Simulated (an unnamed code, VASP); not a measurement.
# Ge2H (Ge(100) slab, H on the bottom face, dimerised): VASP beside the unnamed code, part 2 of 2

One calculation is typed for both programs; each brings its own data sets. How far apart do they land? The cell is taken from a series of runs on this material, whose earlier steps may have relaxed, scaled, displaced or heated it; both programs get it as it stands.

VASP 6.6.1 and the unnamed code.

So far. Step 4 (Side by side): The forces differ by 13 meV/Å r.m.s., which is 2.1 % of the r.m.s. force of 0.628 eV/Å (both taken over all components). Where the cell holds vacuum, a pressure given here is an average over it and none of the material.

## Step 5: unnamed code: single point, PBE, pair 2

Level of this step: the unnamed code beside VASP: Kohn-Sham DFT, plane waves, PBE (unnamed code).

With cell and atoms fixed, the geometry can't cause a difference; cores, projectors, grids and the points listed under the comparison can.

The cell is taken from a series of runs on this material, whose earlier steps may have relaxed, scaled, displaced or heated it; both programs get it as it stands.

File input.yaml:

```yaml
crystal:
  lattice:
    - [16.00324, 0.0, 0.0]
    - [0.0, 8.00162, 0.0]
    - [0.0, 0.0, 15.12685]
  atoms:
    - { symbol: Ge, position: [0.12606, 0.25051, 0.38776] }
    - { symbol: Ge, position: [0.00078, 0.24843, 0.47679] }
    - { symbol: Ge, position: [0.00251, 0.48771, 0.57805] }
    - { symbol: Ge, position: [0.1228, 0.07124, 0.69276] }
    - { symbol: Ge, position: [0.12439, 0.7517, 0.39165] }
    - { symbol: Ge, position: [0.99974, 0.74872, 0.48788] }
    - { symbol: Ge, position: [0.00558, 0.00787, 0.58004] }
    - { symbol: Ge, position: [0.13686, 0.37125, 0.63214] }
    - { symbol: Ge, position: [0.37433, 0.25049, 0.3896] }
    - { symbol: Ge, position: [0.24926, 0.25099, 0.48178] }
    - { symbol: Ge, position: [0.26895, 0.49975, 0.58588] }
    - { symbol: Ge, position: [0.37377, 0.12819, 0.63348] }
    - { symbol: Ge, position: [0.37787, 0.75327, 0.38673] }
    - { symbol: Ge, position: [0.25305, 0.75158, 0.48737] }
    - { symbol: Ge, position: [0.24058, 0.00478, 0.58468] }
    - { symbol: Ge, position: [0.38738, 0.42923, 0.69304] }
    - { symbol: Ge, position: [0.62582, 0.24946, 0.39082] }
    - { symbol: Ge, position: [0.49975, 0.24908, 0.47849] }
    - { symbol: Ge, position: [0.50227, 0.49159, 0.57756] }
    - { symbol: Ge, position: [0.62232, 0.07264, 0.69284] }
    - { symbol: Ge, position: [0.6281, 0.75117, 0.38804] }
    - { symbol: Ge, position: [0.50274, 0.75075, 0.48507] }
    - { symbol: Ge, position: [0.50559, 0.00676, 0.58039] }
    - { symbol: Ge, position: [0.6356, 0.37184, 0.6318] }
    - { symbol: Ge, position: [0.87628, 0.24782, 0.38718] }
    - { symbol: Ge, position: [0.7517, 0.25093, 0.48099] }
    - { symbol: Ge, position: [0.76859, 0.49762, 0.58603] }
    - { symbol: Ge, position: [0.87387, 0.12888, 0.63395] }
    - { symbol: Ge, position: [0.87482, 0.74712, 0.38961] }
    - { symbol: Ge, position: [0.75174, 0.75129, 0.48964] }
    - { symbol: Ge, position: [0.74051, 0.00676, 0.58555] }
    - { symbol: Ge, position: [0.88733, 0.42913, 0.69362] }
    - { symbol: H, position: [0.12699, 0.09482, 0.3305] }
    - { symbol: H, position: [0.12849, 0.40759, 0.32989] }
    - { symbol: H, position: [0.12735, 0.90424, 0.32933] }
    - { symbol: H, position: [0.12681, 0.59187, 0.32867] }
    - { symbol: H, position: [0.37547, 0.08979, 0.32971] }
    - { symbol: H, position: [0.37658, 0.40617, 0.33055] }
    - { symbol: H, position: [0.37629, 0.59826, 0.33] }
    - { symbol: H, position: [0.37576, 0.90118, 0.33328] }
    - { symbol: H, position: [0.62783, 0.40416, 0.33124] }
    - { symbol: H, position: [0.62623, 0.09743, 0.33091] }
    - { symbol: H, position: [0.62722, 0.58825, 0.33113] }
    - { symbol: H, position: [0.62737, 0.90414, 0.32932] }
    - { symbol: H, position: [0.87563, 0.09536, 0.33216] }
    - { symbol: H, position: [0.87586, 0.40322, 0.33057] }
    - { symbol: H, position: [0.87671, 0.90789, 0.33009] }
    - { symbol: H, position: [0.87604, 0.59584, 0.3313] }
kpoints:
  mp_grid: { grid: [1, 2, 1] }
hamiltonian:
  xc: pbe
scf:
  occupations: { method: fermi_dirac, width: 0.05 }
output:
  forces: true
  populations: true
  dos:
    method: { smearing: { sigma: 0.1 } }
    de: 0.1
    projected:
      site_lists:
        Ge: [Ge]
        H: [H]
        slab: [0, 1, 2, 3, 4, 5, 6, 7, 8, 9, 10, 11, 12, 13, 14, 15, 16, 17, 18, 19, 20, 21, 22, 23, 24, 25, 26, 27, 28, 29, 30, 31]
        hydrogen: [32, 33, 34, 35, 36, 37, 38, 39, 40, 41, 42, 43, 44, 45, 46, 47]
  eigenvalues: true
  write_density: true
  write_potential: true
  volumetric_format: npy
```

Launch:

```sh
$ dft run input.yaml --threads 8 --pin off --max-ram 15872MiB --backend cpu --events-out ev --progress --plain --runs-dir out
```

Numbers of over 12 decimals in the logs are rounded to 6 here.

What it wrote:

```text
[...]
Crystal: 48 atoms, lattice volume = 1937.021 Å³
Basis set: ecut = 420 eV, 37849 PW (Γ), exchange–correlation on 216×108×216 points (8 copies of the dense FFT grid, shifted against one another)
Bands: 280, of which v1, the nominal top of the filled ones, is band 232 counted from 1 (231 counted from 0)
Symmetry: 1 space group operations
[...]
k-points: 2
[...]
k-point 0: bands = [... 228 lower, -0.2846, -0.1602, 0.0753, 0.1215, 0.6242, 1.0460, 1.3040, 1.3218, ... 44 higher]
  k-point 1: bands = [... 228 lower, -0.0737, -0.0398, -0.0376, 0.3371, 0.6678, 1.3854, 1.4574, 1.6269, ... 44 higher]
--- Löwdin populations: 48 sites ---
  site symbol       q [e]
     0     Ge     13.8285
     1     Ge     14.0135
     2     Ge     14.0131
     3     Ge     14.0652
     4     Ge     13.8358
     5     Ge     13.9861
     6     Ge     14.0132
     7     Ge     13.8293
[...]
44      H      1.0379
    45      H      1.0411
    46      H      1.0357
    47      H      1.0321
  spilling = 0.002675 (of n_electrons = 464.000000)
```

Run time: 23 s. Hardware: 8 threads of Arm Neoverse V2, shared host; peak memory 5 GiB.

## Step 6: VASP: single point, PBE, pair 2

The same cell, functional, mesh and smearing now go to VASP, with its own data sets.

File INCAR:

```
SYSTEM = Ge2H
PREC = Accurate
ENCUT = 410
EDIFF = 1E-06
NELM = 120
ISMEAR = -1
SIGMA = 0.05
LREAL = Auto
ALGO = Normal
GGA = PE
NBANDS = 272
LORBIT = 11
LWAVE = .FALSE.
LCHARG = .FALSE.
ISIF = 2
LASPH = .TRUE.
GGA_COMPAT = .FALSE.
EFERMI = MIDGAP
KPAR = 2
```

File POSCAR:

```
Ge2H
1.0
   16.0032400000      0.0000000000      0.0000000000
    0.0000000000      8.0016200000      0.0000000000
    0.0000000000      0.0000000000     15.1268500000
Ge H
32 16
Direct
    0.1260600000      0.2505100000      0.3877600000
    0.0007800000      0.2484300000      0.4767900000
    0.0025100000      0.4877100000      0.5780500000
    0.1228000000      0.0712400000      0.6927600000
    0.1243900000      0.7517000000      0.3916500000
    0.9997400000      0.7487200000      0.4878800000
    0.0055800000      0.0078700000      0.5800400000
    0.1368600000      0.3712500000      0.6321400000
    0.3743300000      0.2504900000      0.3896000000
    0.2492600000      0.2509900000      0.4817800000
    0.2689500000      0.4997500000      0.5858800000
    0.3737700000      0.1281900000      0.6334800000
    0.3778700000      0.7532700000      0.3867300000
    0.2530500000      0.7515800000      0.4873700000
    0.2405800000      0.0047800000      0.5846800000
    0.3873800000      0.4292300000      0.6930400000
    0.6258200000      0.2494600000      0.3908200000
    0.4997500000      0.2490800000      0.4784900000
    0.5022700000      0.4915900000      0.5775600000
    0.6223200000      0.0726400000      0.6928400000
    0.6281000000      0.7511700000      0.3880400000
    0.5027400000      0.7507500000      0.4850700000
    0.5055900000      0.0067600000      0.5803900000
    0.6356000000      0.3718400000      0.6318000000
    0.8762800000      0.2478200000      0.3871800000
    0.7517000000      0.2509300000      0.4809900000
    0.7685900000      0.4976200000      0.5860300000
    0.8738700000      0.1288800000      0.6339500000
    0.8748200000      0.7471200000      0.3896100000
    0.7517400000      0.7512900000      0.4896400000
    0.7405100000      0.0067600000      0.5855500000
    0.8873300000      0.4291300000      0.6936200000
    0.1269900000      0.0948200000      0.3305000000
    0.1284900000      0.4075900000      0.3298900000
    0.1273500000      0.9042400000      0.3293300000
    0.1268100000      0.5918700000      0.3286700000
    0.3754700000      0.0897900000      0.3297100000
    0.3765800000      0.4061700000      0.3305500000
    0.3762900000      0.5982600000      0.3300000000
    0.3757600000      0.9011800000      0.3332800000
    0.6278300000      0.4041600000      0.3312400000
    0.6262300000      0.0974300000      0.3309100000
    0.6272200000      0.5882500000      0.3311300000
    0.6273700000      0.9041400000      0.3293200000
    0.8756300000      0.0953600000      0.3321600000
    0.8758600000      0.4032200000      0.3305700000
    0.8767100000      0.9078900000      0.3300900000
    0.8760400000      0.5958400000      0.3313000000
```

File KPOINTS:

```
Automatic mesh
0
Gamma
1 2 1
0 0 0
```

PAW data sets: Ge_d and H (PBE family, release 64).

Launch:

```sh
$ mpirun -np 8 vasp_std
```

What it wrote:

```text
[banner, memory and clock lines left out]
running    8 mpi-ranks, on    1 nodes
[...]
[... a notice as in an earlier step ...]

 LDA part: xc-table for (Slater+PW92), standard interpolation
 POSCAR, INCAR and KPOINTS ok, starting setup
[...]
entering main loop
       N       E                     dE             d eps       ncg     rms          rms(c)
DAV:   1     0.576284677542E+04    0.57628E+04   -0.19522E+05  1208   0.280E+03
DAV:   2     0.106890422753E+04   -0.46939E+04   -0.45709E+04  1312   0.685E+02
DAV:   3    -0.603856809001E+02   -0.11293E+04   -0.10846E+04  1344   0.238E+02
DAV:   4    -0.185777348615E+03   -0.12539E+03   -0.12287E+03  1336   0.892E+01
[...]
DAV:  22    -0.184883883920E+03   -0.30869E-05   -0.14100E-06   808   0.115E-02    0.517E-04
DAV:  23    -0.184883884982E+03   -0.10624E-05   -0.48376E-07   720   0.483E-03    0.265E-04
DAV:  24    -0.184883885497E+03   -0.51424E-06   -0.34551E-07   704   0.355E-03
   1 F= -.18488389E+03 E0= -.18487066E+03  d E =-.264468E-01
```

Hardware: 8 MPI ranks of AMD EPYC 7R43 (Zen 3), shared host.

From OUTCAR (step 6):

```text
  Total        5.5380293     20.1584933      0.7744040      2.0997472     -1.0020690     -0.1247546
  in kB        4.5806962     16.6737893      0.6405365      1.7367738     -0.8288460     -0.1031889
  external PRESSURE =       7.2983407 kB  Pullay stress =       0.0000000 kB

 POSITION                                       TOTAL-FORCE (eV/Angst)
 -----------------------------------------------------------------------------------
      2.01737      2.00449      5.86559        -0.020295      0.058173      0.026027
      0.01248      1.98784      7.21233         0.023635     -0.013537     -0.027570
      0.04017      3.90247      8.74408         0.007040      0.031857     -0.000097
      1.96520      0.57004     10.47928         0.002591      0.019225      0.015175
      1.99064      6.01482      5.92443         0.228791     -0.671173      0.016263
     15.99908      5.99097      7.38009         0.002374      0.004377      0.019175
      0.08930      0.06297      8.77418         0.001879      0.020771     -0.034686
      2.19020      2.97060      9.56229        -0.007921     -0.023269      0.017947
      5.99049      2.00433      5.89342        -0.021338     -0.340762     -0.436151
      3.98897      2.00833      7.28781         0.024555      0.001715     -0.024683
      4.30407      3.99881      8.86252         0.013395     -0.006785      0.000020
      5.98153      1.02573      9.58256        -0.024437      0.026623      0.033406
      6.04714      6.02738      5.85001        -0.027989     -1.230784      2.090059
      4.04962      6.01386      7.37237        -0.006533      0.001455     -0.009231
[...]
-----------------------------------------------------------------------------------
    total drift:                                0.006783     -0.001599      0.003226

  FREE ENERGIE OF THE ION-ELECTRON SYSTEM (eV)
  ---------------------------------------------------
  free  energy   TOTEN  =      -184.8838854966 eV

  energy  without entropy=     -184.8574386875  energy(sigma->0) =     -184.87066209

[... 2 parts as in an earlier step ...]

[... 1 further part left out ...]
[key lines of the parts left out:]
E-fermi :  -0.8916
```

## Step 7: Side by side

The two programs side by side:

```tsv
quantity	unnamed code	VASP	difference
gap on the k mesh (eV)	0.287	0.287	0.000
```

Forces on 7 of the 48 atoms, those with the largest forces and the largest differences (eV/Å; atoms numbered as in POSCAR):

```tsv
atom	unnamed code x, y, z	VASP x, y, z
Ge13	-0.028, -1.249, 2.140	-0.028, -1.231, 2.090
Ge21	-0.076, -0.725, 0.783	-0.075, -0.722, 0.755
Ge25	-0.150, 0.649, 0.747	-0.152, 0.648, 0.709
Ge29	0.154, 1.078, 0.758	0.155, 1.069, 0.729
H36	-0.036, 0.667, 0.392	-0.037, 0.684, 0.403
H40	-0.008, 1.530, -1.228	-0.007, 1.481, -1.196
H45	-0.084, -0.732, -0.784	-0.084, -0.698, -0.763
```

The forces differ by 13 meV/Å r.m.s., which is 3.8 % of the r.m.s. force of 0.354 eV/Å (both taken over all components). A gap on the mesh is an upper bound, since the band edges may lie between its points. Where the cell holds vacuum, a pressure given here is an average over it and none of the material.

## Step 8: Outcome

* r.m.s. force difference (single point, PBE, pair 1): 2.1 % of the r.m.s. force
* r.m.s. force difference (single point, PBE, pair 2): 3.8 % of the r.m.s. force

In words: The r.m.s. force difference is 3.8 % of the r.m.s. force (single point, PBE, pair 2), beyond the 3 % picked in this series as the mark of a large difference. What causes the difference of the single point, PBE, pair 2 pair stays open here. Such differences can come from data sets, numerical settings and the points named under the comparisons, not from the functional's error against experiment.

[Lines on the potential files, build, host, timing and source positions are cut from VASP's logs without a mark.]

[Logs are printed without paths, hosts, clocks, repeated set-up lines and the standing remarks that a program may print on its own settings, such as how far it seeks lower states.]

[Hosts, paths, dates, database ids (printed as entryN), source tags and the programs' standing remarks are cut or masked in the printed files.]

[VASP runs that did not converge can be left out without a line of their own.]
